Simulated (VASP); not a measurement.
# CuTe in VASP: further runs

CuTe is run at these levels: PBEsol; tasks: single point.

Program: VASP 6.6.1. These are calculated values, not measurements. Logs are shortened: lines on timing, memory, paths and dates and some standing lists are left out, and cuts for length are marked.

### 1 The cell of the first run

It takes space group F-43m (No. 216, cubic). The conventional cell has a = 5.706 Å, b = 5.706 Å, c = 5.706 Å, α = 90.00°, β = 90.00°, γ = 90.00°. Cu (site symmetry -43m) has 4 Te at 2.47 Å within 3.3 Å. Te (site symmetry -43m) has 4 Cu at 2.47 Å within 3.3 Å.

### 2 Single point, PBEsol, collinear spin (23.23 Å³/atom)

File INCAR:

```
  PREC = Accurate
  ENCUT = 520
  EDIFF = 1E-6
  ISMEAR = 0
  SIGMA = 0.05
  LREAL = False
  LASPH = True
  NELM = 150
  ALGO = Normal
  ISIF = 2
  LWAVE = False
  LCHARG = False
  ISPIN = 2
  MAGMOM = 0.05 0
  LORBIT = 11
  LMAXMIX = 4
  GGA = PS
  NBANDS = 20
```

File KPOINTS:

```
regular mesh
0
Gamma
  8 8 8
```

File POSCAR:

```
CuTe
1.0
    0.0000000000      2.8532140691      2.8532140691
    2.8532140691      0.0000000000      2.8532140691
    2.8532140691      2.8532140691      0.0000000000
Cu Te
1 1
Direct
    0.0000000000      0.0000000000      0.0000000000
    0.2500000000      0.2500000000      0.2500000000
```

Potentials or basis: VASP PAW PBE potentials, release 64 (Cu, Te).

Started as:

```bash
$ cat potpaw_PBE.64/Cu/POTCAR potpaw_PBE.64/Te/POTCAR > POTCAR
$ mpirun -np 1 vasp_std > vasp.out
```

OUTCAR:

```text
PREC = Accurate
   ENCUT = 520
   EDIFF = 1E-6
   ISMEAR = 0
   LREAL = False
   LASPH = True
   NELM = 150
   ISIF = 2
   ISPIN = 2
   LORBIT = 11
   GGA = PS

 ion  position               nearest neighbor table
   1  0.000  0.000  0.000-   2 2.47   2 2.47   2 2.47   2 2.47
   2  0.250  0.250  0.250-   1 2.47   1 2.47   1 2.47   1 2.47

  LATTYP: Found a face centered cubic cell.
 ALAT       =     5.7064281382

  Lattice vectors:

 A1 = (   0.0000000000,   2.8532140691,   2.8532140691)
 A2 = (   2.8532140691,   0.0000000000,   2.8532140691)
 A3 = (   2.8532140691,   2.8532140691,   0.0000000000)

Analysis of symmetry for initial positions (statically):
=====================================================================
 Subroutine PRICEL returns:
 Original cell was already a primitive cell.

 Routine SETGRP: Setting up the symmetry group for a
 face centered cubic supercell.

 Subroutine GETGRP returns: Found 24 space group operations
 (whereof 24 operations were pure point group operations)
 out of a pool of 48 trial point group operations.

The static configuration has the point symmetry T_d .

Analysis of symmetry for dynamics (positions and initial velocities):
=====================================================================
 Subroutine PRICEL returns:
 Original cell was already a primitive cell.

 Routine SETGRP: Setting up the symmetry group for a
 face centered cubic supercell.

 Subroutine GETGRP returns: Found 24 space group operations
 (whereof 24 operations were pure point group operations)
 out of a pool of 48 trial point group operations.

The dynamic configuration has the point symmetry T_d .

Analysis of structural, dynamic, and magnetic symmetry:
=====================================================================
 Subroutine PRICEL returns:
 Original cell was already a primitive cell.

 Routine SETGRP: Setting up the symmetry group for a
 face centered cubic supercell.

 Subroutine GETGRP returns: Found 24 space group operations
 (whereof 24 operations were pure point group operations)
 out of a pool of 48 trial point group operations.

The overall configuration has the point symmetry T_d .

 Subroutine INISYM returns: Found 24 space group operations
 (whereof 24 operations are pure point group operations),
 and found     1 'primitive' translations

----------------------------------------------------------------------------------------

                                     Primitive cell

  volume of cell :      46.4551

  direct lattice vectors                    reciprocal lattice vectors
     0.000000000  2.853214069  2.853214069    -0.175240970  0.175240970  0.175240970
     2.853214069  0.000000000  2.853214069     0.175240970 -0.175240970  0.175240970
     2.853214069  2.853214069  0.000000000     0.175240970  0.175240970 -0.175240970

  length of vectors
     4.035054033  4.035054033  4.035054033     0.303526263  0.303526263  0.303526263

  position of ions in fractional coordinates (direct lattice)
     0.000000000  0.000000000  0.000000000
     0.250000000  0.250000000  0.250000000

  ion indices of the primitive-cell ions
   primitive index   ion index
                 1           1
                 2           2

----------------------------------------------------------------------------------------

 KPOINTS: regular mesh

Automatic generation of k-mesh.
 Grid dimensions read from file:
 generate k-points for:    8    8    8

 Generating k-lattice:

  Cartesian coordinates                     Fractional coordinates (reciprocal lattice)
    -0.021905121  0.021905121  0.021905121     0.125000000  0.000000000  0.000000000
     0.021905121 -0.021905121  0.021905121     0.000000000  0.125000000  0.000000000
     0.021905121  0.021905121 -0.021905121     0.000000000  0.000000000  0.125000000

  Length of vectors
     0.037940783  0.037940783  0.037940783

  Shift w.r.t. Gamma in fractional coordinates (k-lattice)
     0.000000000  0.000000000  0.000000000

 Subroutine IBZKPT returns following result:
 ===========================================

 Found     29 irreducible k-points:

 Following reciprocal coordinates:
            Coordinates               Weight
  0.000000  0.000000  0.000000      1.000000
  0.125000  0.000000  0.000000      8.000000
  0.250000  0.000000  0.000000      8.000000
  0.375000  0.000000  0.000000      8.000000
  0.500000  0.000000  0.000000      4.000000
  0.125000  0.125000  0.000000      6.000000
[... 16 lines left out ...]
  0.500000  0.250000  0.125000     48.000000
 -0.375000  0.250000  0.125000     24.000000
 [... further k-points ...]
   k-points           NKPTS =     29   k-points in BZ     NKDIM =     29   number of bands    NBANDS=     20
   number of dos      NEDOS =    301   number of ions     NIONS =      2
   total plane-waves  NPLWV =  27000
   dimension x,y,z NGX =    30 NGY =   30 NGZ =   30
   dimension x,y,z NGXF=    60 NGYF=   60 NGZF=   60
   ions per type =               1   1
   NGX,Y,Z   is equivalent  to a cutoff of  12.36, 12.36, 12.36 a.u.
   NGXF,Y,Z  is equivalent  to a cutoff of  24.72, 24.72, 24.72 a.u.
 SYSTEM =  unknown system
   PREC   = accura    normal or accurate (medium, high low for compatibility)
   ISTART =      0    job   : 0-new  1-cont  2-samecut
   ICHARG =      2    charge: 1-file 2-atom 10-const
   ISPIN  =      2    spin polarized calculation?
   LNONCOLLINEAR =      F non collinear calculations
   LSORBIT =      F    spin-orbit coupling
   LASPH  =      T    aspherical Exc in radial PAW
   ENCUT  =  520.0 eV  38.22 Ry    6.18 a.u.   7.50  7.50  7.50*2*pi/ulx,y,z
   NELM   =    150;   NELMIN=  2; NELMDL= -5     # of ELM steps
   EDIFF  = 0.1E-05   stopping-criterion for ELM
   LREAL  =      F    real-space projection
   EDIFFG = 0.1E-04   stopping-criterion for IOM
   NSW    =      0    number of steps for IOM
   IBRION =     -1    ionic relax: 0-MD 1-quasi-New 2-CG
   NFREE  =      0    steps in history (QN), initial steepest desc. (CG)
   ISIF   =      2    stress and relaxation
   ISYM   =      2    0-nonsym 1-usesym 2-fastsym
   POTIM  = 0.5000    time-step for ionic-motion
   TEBEG  =    0.0;   TEEND  =   0.0 temperature during run
   PSTRESS=    0.0 pullay stress
   NELECT =      17.0000    total number of electrons
   NUPDOWN=      -1.0000    fix difference up-down
   EMIN   =  10.00;   EMAX   =-10.00  energy-range for DOS
   EFERMI =   0.00;   METHOD = LEGACY
   ISMEAR =     0;   SIGMA  =   0.05  broadening in eV -4-tet -1-fermi 0-gaus
   EFERMI_NEDOS =   21; number of points for ismear=-14 and -15
   IALGO  =     38    algorithm
   IMIX   =      4    mixing-type and parameters
     AMIX     =   0.40;   BMIX     =  1.00
     AMIX_MAG =   1.60;   BMIX_MAG =  1.00
  volume/ion in A,a.u.               =      23.23       156.75
  Fermi-wavevector in a.u.,A,eV,Ry     =   1.170973  2.212818 18.655998  1.371177
  Thomas-Fermi vector in A             =   2.307423
   LORBIT       =     11    0 simple, 1 ext, 2 COOP (PROOUT), +10 PAW based schemes
   GGA     = PS    functional components
   LHFCALC =     F    Hartree Fock is set to
   AEXX    =    0.0000 exact exchange contribution
   IVDW    =     0    specifies the selected vdW correction
   LEPSILON=     F    determine dielectric tensor
   LRPA    =     F    only Hartree local field effects (RPA)
 spin polarized calculation
 Gauss-broadening in eV      SIGMA  =   0.05
  energy-cutoff  :      520.00
  volume of cell :       46.46
 maximum number of plane-waves:      1283
   NGX = 15   NGY = 15   NGZ = 15

 number of electron      17.0000009 magnetization       0.0000250

 number of electron      17.0000009 magnetization      -0.0000117

 Free energy of the ion-electron system (eV)
  ---------------------------------------------------
  ext. energy  EPLUGINS =         0.00000000
  ---------------------------------------------------
  free energy    TOTEN  =        -7.79072984 eV

  energy without entropy =       -7.78814942  energy(sigma->0) =       -7.78943963

 E-fermi :   5.5208     XC(G=0): -10.0335

 val. band max:        5.5046359544   @ k =   0.3750   0.1250   0.0000
 cond. band min:       5.7255172489   @ k =  -0.1250   0.1250   0.0000
 fundamental gap:      0.2208812945
 Fermi energy:         5.5207612691

 spin component 1

 k-point     1 :       0.0000    0.0000    0.0000
  band No.  band energies     occupation
      1      -6.9300      1.00000
      2       1.6945      1.00000
      3       1.6945      1.00000
      4       1.6945      1.00000
      5       2.6862      1.00000
      6       2.6862      1.00000
[... 12 lines left out ...]
     19      17.1163      0.00000
     20      20.6229      0.00000
[... 507 lines left out ...]
 k-point    24 :      -0.3750    0.2500    0.1250
  band No.  band energies     occupation
      1      -5.4932      1.00000
      2       0.5297      1.00000
      3       1.5459      1.00000
      4       1.9440      1.00000
      5       2.6153      1.00000
      6       2.7015      1.00000
[... 12 lines left out ...]
     19      23.3917      0.00000
     20      23.9658      0.00000

 [... further k-points ...]

 spin component 2

 k-point     1 :       0.0000    0.0000    0.0000
  band No.  band energies     occupation
      1      -6.9300      1.00000
      2       1.6945      1.00000
      3       1.6945      1.00000
      4       1.6945      1.00000
      5       2.6862      1.00000
      6       2.6862      1.00000
[... 12 lines left out ...]
     19      17.1163      0.00000
     20      20.6229      0.00000
[... 507 lines left out ...]
 k-point    24 :      -0.3750    0.2500    0.1250
  band No.  band energies     occupation
      1      -5.4932      1.00000
      2       0.5297      1.00000
      3       1.5459      1.00000
      4       1.9440      1.00000
      5       2.6153      1.00000
      6       2.7015      1.00000
[... 12 lines left out ...]
     19      23.3917      0.00000
     20      23.9658      0.00000

 [... further k-points ...]

------------------------ aborting loop because EDIFF is reached ----------------------------------------

  FORCE on cell =-STRESS in cart. coord.  units (eV):
  Direction    XX          YY          ZZ          XY          YZ          ZX
  --------------------------------------------------------------------------------------
  -------------------------------------------------------------------------------------
  Total        0.9503092      0.9503092      0.9503092      0.0000000      0.0000000      0.0000000
  in kB       32.7749823     32.7749823     32.7749823      0.0000000      0.0000000      0.0000000
  external PRESSURE =      32.7749823 kB  Pullay stress =       0.0000000 kB

 VOLUME and BASIS-vectors are now :
 -----------------------------------------------------------------------------
  energy-cutoff  :      520.00
  volume of cell :       46.46
      direct lattice vectors                 reciprocal lattice vectors
     0.000000000  2.853214069  2.853214069    -0.175240970  0.175240970  0.175240970
     2.853214069  0.000000000  2.853214069     0.175240970 -0.175240970  0.175240970
     2.853214069  2.853214069  0.000000000     0.175240970  0.175240970 -0.175240970

 POSITION                                       TOTAL-FORCE (eV/Angst)
 -----------------------------------------------------------------------------------
      0.00000      0.00000      0.00000         0.000000     -0.000000     -0.000000
      1.42661      1.42661      1.42661        -0.000000      0.000000      0.000000
 -----------------------------------------------------------------------------------
    total drift:                               -0.000000     -0.000000     -0.000000

  FREE ENERGIE OF THE ION-ELECTRON SYSTEM (eV)
  ---------------------------------------------------
  free  energy   TOTEN  =        -7.7907298425 eV

  energy  without entropy=       -7.7881494180  energy(sigma->0) =       -7.78943963

 total charge

# of ion       s       p       d       tot
------------------------------------------
    1        0.467   0.426   9.176  10.069
    2        1.359   2.003   0.066   3.428
--------------------------------------------------
tot          1.827   2.428   9.242  13.498

 magnetization (x)

# of ion       s       p       d       tot
------------------------------------------
    1       -0.000  -0.000  -0.000  -0.000
    2       -0.000  -0.000  -0.000  -0.000
--------------------------------------------------
tot         -0.000  -0.000  -0.000  -0.000
```

Wall time 62 s (1 thread of Intel Xeon Platinum 8488C (Sapphire Rapids), shared host); peak memory 0.21 GiB.

Results:

```yaml
Free_energy: -7.7907 eV
Pressure: 3.3 GPa
Net_moment: 0.00 μB per cell
Valence_electrons_inside_the_program's_atomic_spheres: Cu 10.07; Te 3.43
```

Caveat: the cell stands under pressure; the PAW data sets were made with another functional, which shifts forces and pressure a little; spin-orbit coupling is left out, which moves the levels of the heavy elements.

### 3 Single point, PBEsol, collinear spin (23.71 Å³/atom)

This run uses another cell than the first one, of 23.71 Å³/atom.

File INCAR:

```
ALGO     = Normal         # electronic algorithm
EDIFF    = 1E-6           # SCF threshold, eV
ENCUT    = 520            # plane-wave cutoff, eV
GGA      = PS             # functional
ISIF     = 2              # what is computed and relaxed
ISMEAR   = 0              # smearing method
ISPIN    = 2              # spin polarisation
LASPH    = True           # aspherical terms in the spheres
LCHARG   = False          # write CHGCAR
LMAXMIX  = 4              # l up to which the mixer works
LORBIT   = 11             # projections on sites
LREAL    = False          # projectors in reciprocal space
LWAVE    = False          # write WAVECAR
MAGMOM   = 0.05 0         # initial moments
NBANDS   = 20             # bands
NELM     = 150            # most SCF steps
PREC     = Accurate       # precision mode
SIGMA    = 0.05           # smearing width, eV
```

File KPOINTS:

```
k-points
0
Gamma
  8 8 8
```

File POSCAR:

```
CuTe
1.0
    0.0000000000      2.8728920293      2.8728920293
    2.8728920293      0.0000000000      2.8728920293
    2.8728920293      2.8728920293      0.0000000000
Cu Te
1 1
Direct
    0.0000000000      0.0000000000      0.0000000000
    0.2500000000      0.2500000000      0.2500000000
```

Potentials or basis: VASP PAW PBE potentials, release 64 (Cu, Te).

Started as:

```bash
$ cat potpaw_PBE.64/Cu/POTCAR potpaw_PBE.64/Te/POTCAR > POTCAR
$ mpirun -np 1 vasp_std > vasp.out
```

OUTCAR:

```text
EDIFF = 1E-6
   ENCUT = 520
   GGA = PS
   ISIF = 2
   ISMEAR = 0
   ISPIN = 2
   LASPH = True
   LORBIT = 11
   LREAL = False
   NELM = 150
   PREC = Accurate

 ion  position               nearest neighbor table
   1  0.000  0.000  0.000-   2 2.49   2 2.49   2 2.49   2 2.49
   2  0.250  0.250  0.250-   1 2.49   1 2.49   1 2.49   1 2.49

  LATTYP: Found a face centered cubic cell.
 ALAT       =     5.7457840586

  Lattice vectors:

 A1 = (   0.0000000000,   2.8728920293,   2.8728920293)
 A2 = (   2.8728920293,   0.0000000000,   2.8728920293)
 A3 = (   2.8728920293,   2.8728920293,   0.0000000000)

Analysis of symmetry for initial positions (statically):
=====================================================================
 Subroutine PRICEL returns:
 Original cell was already a primitive cell.

 Routine SETGRP: Setting up the symmetry group for a
 face centered cubic supercell.

 Subroutine GETGRP returns: Found 24 space group operations
 (whereof 24 operations were pure point group operations)
[... 751 lines left out ...]
      5       2.5260      1.00000
      6       2.5260      1.00000
[... 541 lines left out ...]
     19      22.9572      0.00000
     20      23.5588      0.00000

 [... further k-points ...]

------------------------ aborting loop because EDIFF is reached ----------------------------------------

  FORCE on cell =-STRESS in cart. coord.  units (eV):
  Direction    XX          YY          ZZ          XY          YZ          ZX
  --------------------------------------------------------------------------------------
  -------------------------------------------------------------------------------------
  Total        0.5034604      0.5034604      0.5034604      0.0000000      0.0000000     -0.0000000
  in kB       17.0093622     17.0093622     17.0093622      0.0000000      0.0000000     -0.0000000
  external PRESSURE =      17.0093622 kB  Pullay stress =       0.0000000 kB

 VOLUME and BASIS-vectors are now :
 -----------------------------------------------------------------------------
  energy-cutoff  :      520.00
  volume of cell :       47.42
      direct lattice vectors                 reciprocal lattice vectors
     0.000000000  2.872892029  2.872892029    -0.174040651  0.174040651  0.174040651
     2.872892029  0.000000000  2.872892029     0.174040651 -0.174040651  0.174040651
     2.872892029  2.872892029  0.000000000     0.174040651  0.174040651 -0.174040651

 POSITION                                       TOTAL-FORCE (eV/Angst)
 -----------------------------------------------------------------------------------
      0.00000      0.00000      0.00000         0.000000     -0.000000     -0.000000
      1.43645      1.43645      1.43645        -0.000000      0.000000      0.000000
 -----------------------------------------------------------------------------------
    total drift:                                0.000000      0.000000     -0.000000

  FREE ENERGIE OF THE ION-ELECTRON SYSTEM (eV)
  ---------------------------------------------------
  free  energy   TOTEN  =        -7.8052434634 eV

  energy  without entropy=       -7.8026673648  energy(sigma->0) =       -7.80395541

 total charge

# of ion       s       p       d       tot
------------------------------------------
    1        0.460   0.409   9.174  10.043
    2        1.360   1.992   0.063   3.415
--------------------------------------------------
tot          1.819   2.402   9.237  13.458

 magnetization (x)

# of ion       s       p       d       tot
------------------------------------------
    1       -0.000  -0.000  -0.000  -0.000
    2        0.000  -0.000  -0.000  -0.000
--------------------------------------------------
tot         -0.000  -0.000  -0.000  -0.000
```

Wall time 57 s (1 thread of Intel Xeon Platinum 8488C (Sapphire Rapids), shared host); peak memory 0.21 GiB.

What came out:

```yaml
Free_energy: -7.8052 eV
Pressure: 1.7 GPa
Net_moment: 0.00 μB per cell
Valence_electrons_inside_the_program's_atomic_spheres: Cu 10.04; Te 3.42
```

Levels at points of the mesh, in eV from the Fermi level:
Spin up:
| k point | band 5 | band 6 | band 7 | band 8 | band 9 | band 10 | band 11 | band 12 | band 13 | band 14 |
| --- | --- | --- | --- | --- | --- | --- | --- | --- | --- | --- |
| (0.00, 0.00, 0.00) | -2.76 | -2.76 | 1.54 | 1.54 | 1.54 | 3.52 | 5.63 | 5.63 | 5.63 | 8.85 |
| (0.50, 0.00, 0.00) | -2.74 | -2.74 | -2.65 | 0.26 | 0.26 | 3.58 | 6.24 | 6.24 | 8.27 | 11.66 |
| (0.50, 0.50, 0.00) | -2.74 | -2.68 | -2.52 | -1.54 | -1.54 | 3.20 | 3.57 | 12.16 | 12.16 | 12.53 |
Spin down:
```
           k point  band 5  band 6  band 7  band 8  band 9  band 10  band 11  band 12  band 13  band 14
(0.00, 0.00, 0.00)   -2.76   -2.76    1.54    1.54    1.54     3.52     5.63     5.63     5.63     8.85
(0.50, 0.00, 0.00)   -2.74   -2.74   -2.65    0.26    0.26     3.58     6.24     6.24     8.27    11.66
(0.50, 0.50, 0.00)   -2.74   -2.68   -2.52   -1.54   -1.54     3.20     3.57    12.16    12.16    12.53
```

Caveat: the PAW data sets were made with another functional, which shifts forces and pressure a little; spin-orbit coupling is left out, which moves the levels of the heavy elements.

(Continued in part 2 of 2.)
